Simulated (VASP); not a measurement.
Collinear spin orders of MnSi (B20), each at the geometry relaxed in the ferromagnetic state (one order's cell is shown).

Data:

```
CELL_PARAMETERS angstrom
      4.51207     0.00000     0.00000
      0.00000     4.51207     0.00000
      0.00000     0.00000     4.51207
ATOMIC_POSITIONS crystal
  Mn 0.86336 0.63664 0.36336
  Mn 0.36336 0.86336 0.63664
  Mn 0.13664 0.13664 0.13664
  Mn 0.63664 0.36336 0.86336
  Si 0.15480 0.34520 0.65480
  Si 0.65480 0.15480 0.34520
  Si 0.84520 0.84520 0.84520
  Si 0.34520 0.65480 0.15480
```
Starting moments (μB, in the order of the record's atoms Mn Mn Mn Mn Si Si Si Si): 1.1 1.1 1.1 1.1 0.0 0.0 0.0 0.0.

Method: PBE GGA, VASP's PBE PAW potentials (set 64) (plane waves; VASP). Run with 400 eV cut-off, 8×8×8 Γ-centred mesh, Gaussian smearing of 0.050 eV, potentials Mn_pv Si.

Task: Which of these orders lies lowest, and by how much: moments of sites 2,4 reversed; ferromagnetic; moments of sites 2,3 reversed?

Result: The order «ferromagnetic» lies lowest, by 27.7 meV/atom.
```
order                          energy over the lowest (meV/atom)  largest site moment (μB)
-----------------------------  ---------------------------------  ------------------------
moments of sites 2,4 reversed                               27.7                      0.49
ferromagnetic                                                0.0                      1.05
moments of sites 2,3 reversed                               27.7                      0.49
```

The compound is MnSi in the B20 structure. It was relaxed first.
